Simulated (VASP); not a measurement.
Here is the system:

```yaml
crystal:
  lattice:
    - [0.00000, 3.37176, 3.37176]
    - [3.37176, 0.00000, 3.37176]
    - [3.37176, 3.37176, 0.00000]
  atoms:
    - { symbol: Mg, position: [0.25000, 0.25000, 0.25000] }
    - { symbol: Mg, position: [0.75000, 0.75000, 0.75000] }
    - { symbol: Sn, position: [0.00000, 0.00000, 0.00000] }
```

Method: r2SCAN meta-GGA, VASP's PBE PAW potentials (set 64) (plane waves; VASP 6.6.1). Settings: 520 eV cut-off, 6×6×6 Γ-centred mesh, Gaussian smearing of 0.050 eV, potentials Mg Sn_d.

Unless said otherwise, spin-orbit coupling is left out, though it shifts the bands of the heavy elements here.

Problem. Predict the energy per atom (σ→0), band gap (on the k-mesh) with the smallest direct gap where there is one.

Solution. 
* **band gap (on the k-mesh)**: 0.18 eV
* **smallest direct gap (on the k-mesh)**: 2.03 eV
* **energy per atom (σ→0)**: -11.269 eV/atom

Total energies compare only between runs with the same potentials, cut-off and functional.

The compound is Mg2Sn in the antifluorite structure. It was relaxed first.
